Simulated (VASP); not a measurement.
Computed with LDA (Ceperley-Alder, Perdew-Zunger), VASP's LDA PAW potentials (set 64) (plane waves; VASP 6.6.1).

VASP input:

KPOINTS_OPT:
```
k-points along high-symmetry lines
15
Line-mode
Reciprocal
  0.000000   0.000000   0.000000 ! GAMMA
  0.500000   0.500000   0.000000 ! S

  0.000000   0.000000   0.000000 ! GAMMA
  0.000000   0.000000   0.500000 ! Z

  0.000000   0.000000   0.000000 ! GAMMA
  0.500000   0.000000   0.000000 ! X

  0.000000   0.000000   0.000000 ! GAMMA
  0.000000   0.500000   0.000000 ! Y

  0.000000   0.000000   0.000000 ! GAMMA
  0.500000   0.000000   0.500000 ! U

  0.000000   0.000000   0.000000 ! GAMMA
  0.000000   0.500000   0.500000 ! T

  0.500000   0.500000   0.000000 ! S
  0.500000   0.500000   0.500000 ! R

  0.000000   0.000000   0.500000 ! Z
  0.500000   0.500000   0.500000 ! R
```

INCAR:
```
# general
SYSTEM = Si
PREC   = Accurate
ENCUT  = 400
LREAL  = .False.
LASPH  = .True.

# electronic loop
EDIFF  = 1E-6
NELM   = 100
ALGO   = Normal

# smearing
ISMEAR = 0
SIGMA  = 0.05

# ions
ISIF   = 2

# output
LWAVE  = .True.
LCHARG = .False.
LORBIT = 11
```

### POSCAR
```
Si
1
    5.5380835523     0.0000000000     0.0000000000
    0.0000000000     3.9433652280     0.0000000000
    0.0000000000     0.0000000000     3.7758804337
Si
4
Direct
  0.9974316191   0.0000000000   0.0000000000
  0.2525683809   0.0000000000   0.5000000000
  0.4974316191   0.5000000000   0.5000000000
  0.7525683809   0.5000000000   0.0000000000
```

### KPOINTS
```
Automatic mesh
0
Gamma
4 6 6
0 0 0
```

POTCAR, in this order: Si (LDA.64 set). Program: vasp_std.

The run wrote:

### OSZICAR
```
       N       E                     dE             d eps       ncg     rms          rms(c)
DAV:   1     0.215211156642E+02    0.21521E+02   -0.51327E+03  1152   0.853E+02
DAV:   2    -0.221706765194E+02   -0.43692E+02   -0.40254E+02  1524   0.127E+02
DAV:   3    -0.241944347302E+02   -0.20238E+01   -0.19993E+01  1472   0.268E+01
DAV:   4    -0.242296332525E+02   -0.35199E-01   -0.35122E-01  1408   0.432E+00
DAV:   5    -0.242304194199E+02   -0.78617E-03   -0.78586E-03  1452   0.562E-01    0.681E+00
DAV:   6    -0.238906692128E+02    0.33975E+00   -0.17417E-01  1336   0.227E+00    0.408E+00
DAV:   7    -0.237341458853E+02    0.15652E+00   -0.33711E-01  1296   0.317E+00    0.288E-01
DAV:   8    -0.237343958236E+02   -0.24994E-03   -0.21403E-02  1324   0.101E+00    0.124E-01
DAV:   9    -0.237343629969E+02    0.32827E-04   -0.87163E-04  1392   0.194E-01    0.847E-02
DAV:  10    -0.237343783846E+02   -0.15388E-04   -0.92780E-05  1360   0.630E-02    0.168E-02
DAV:  11    -0.237343796304E+02   -0.12458E-05   -0.53914E-06  1416   0.166E-02    0.101E-02
DAV:  12    -0.237343796662E+02   -0.35849E-07   -0.25027E-07   808   0.376E-03
   1 F= -.23734380E+02 E0= -.23734374E+02  d E =-.109576E-04
       N       E                     dE             ncg
       N       E                     dE             ncg
       N       E                     dE             ncg
```

File OUTCAR:
```
------------------------ aborting loop because EDIFF is reached ----------------------------------------
  FORCE on cell =-STRESS in cart. coord.  units (eV):
  Direction    XX          YY          ZZ          XY          YZ          ZX
  --------------------------------------------------------------------------------------
  Total       -2.6344231     -3.3463302     -0.0380293      0.0000000      0.0000000      0.0000000
  in kB      -51.1860212    -65.0181543     -0.7388979      0.0000000      0.0000000      0.0000000
  external PRESSURE =     -38.9810245 kB  Pullay stress =       0.0000000 kB
  volume of cell :       82.46
      direct lattice vectors                 reciprocal lattice vectors
     5.538083552  0.000000000  0.000000000     0.180567879  0.000000000  0.000000000
     0.000000000  3.943365228  0.000000000     0.000000000  0.253590510  0.000000000
     0.000000000  0.000000000  3.775880434     0.000000000  0.000000000  0.264838895
 POSITION                                       TOTAL-FORCE (eV/Angst)
 -----------------------------------------------------------------------------------
      5.52386      0.00000      0.00000         0.009662     -0.000000      0.000000
      1.39874      0.00000      1.88794        -0.009662      0.000000     -0.000000
      2.75482      1.97168      1.88794         0.009662     -0.000000      0.000000
      4.16779      1.97168      0.00000        -0.009662      0.000000     -0.000000
 -----------------------------------------------------------------------------------
    total drift:                               -0.000000     -0.000000     -0.000000
  FREE ENERGIE OF THE ION-ELECTRON SYSTEM (eV)
  ---------------------------------------------------
  free  energy   TOTEN  =       -23.7343796662 eV

  energy  without entropy=      -23.7343687086  energy(sigma->0) =      -23.73437419

 total charge

# of ion       s       p       d       tot
------------------------------------------
    1        0.758   0.927   0.000   1.685
    2        0.758   0.927   0.000   1.685
    3        0.758   0.927   0.000   1.685
    4        0.758   0.927   0.000   1.685
--------------------------------------------------
tot          3.033   3.707   0.000   6.740
```
(Selected blocks of OUTCAR.)

**OUTCAR**
```
 val. band max:        5.7130171391   @ k =   0.0000   0.0000   0.0000

 cond. band min:       5.9021391311   @ k =   0.0000   0.0000   0.0000


 Fermi energy:         5.8075781363

 k-point     1 :       0.0000    0.0000    0.0000
  band No.  band energies     occupation
      1      -6.2816      2.00000
      2      -2.3878      2.00000
      3      -2.2151      2.00000
      4       2.5122      2.00000
      5       3.0595      2.00000
      6       5.3359      2.00000
      7       5.3977      2.00000
      8       5.7130      1.99252
      9       5.9021      0.00748
     10       6.5311      0.00000
     11       7.7268      0.00000
     12       7.7365      0.00000

 k-point     2 :       0.2500    0.0000    0.0000
  band No.  band energies     occupation
      1      -6.0200      2.00000
      2      -3.9857      2.00000
      3      -0.3004      2.00000
      4       2.7517      2.00000
      5       3.2910      2.00000
      6       4.0163      2.00000
      7       4.5205      2.00000
      8       4.9753      2.00000
      9       6.0401      0.00000
     10       7.0952      0.00000
     11       7.4545      0.00000
     12       8.9000      0.00000

 k-point     3 :       0.5000    0.0000    0.0000
  band No.  band energies     occupation
      1      -5.2443      2.00000
      2      -5.2443      2.00000
      3       1.8640      2.00000
      4       1.8640      2.00000
      5       3.4523      2.00000
      6       3.4523      2.00000
      7       3.9647      2.00000
      8       3.9647      2.00000
      9       6.6017      0.00000
     10       6.6017      0.00000
     11       8.5392      0.00000
     12       8.5392      0.00000

 k-point     4 :       0.0000    0.1667    0.0000
  band No.  band energies     occupation
      1      -6.0556      2.00000
      2      -2.5431      2.00000
      3      -1.9663      2.00000
      4       1.6186      2.00000
      5       3.2372      2.00000
      6       3.7277      2.00000
...
```

The compound is Si in the diamond structure. This cell is a (110) film, modelled as a periodic crystal with no surface and held at a nominal in-plane strain of +3 % and +3 % (along x and y). The four-atom cell is twice the primitive one, so an X point of the diamond zone folds onto Γ. The conduction band minimum printed at Γ is such a folded state, and the gap is still indirect.
